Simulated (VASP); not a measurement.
Energy against volume of HgS (zinc blende). Method: PBE GGA with D3 dispersion (Becke-Johnson damping), VASP's PBE PAW potentials (set 64) (plane waves; VASP). Run with 520 eV cut-off, 11×11×11 Γ-centred mesh, first-order Methfessel-Paxton smearing of 0.10 eV, potentials Hg S.

```
V (Å³/atom)  E (eV/atom)
-----------  -----------
24.448          -2.55997
25.228          -2.57426
26.008          -2.57868
26.788          -2.57487
```

Q: Fit these four points and predict the energy of the run at 27.569 Å³/atom.

A: A cubic in V^(−2/3), the third-order Birch-Murnaghan form, passes through the four points with V0 = 26.01 Å³/atom and B0 = 56 GPa, and gives -2.5642 eV/atom there. The run gave -2.5642 eV/atom, +0.0 meV/atom from the fit; all five points give B0 = 56 GPa.

The compound is HgS in the zinc blende structure, metacinnabar; cinnabar is the stable form. It was relaxed first.
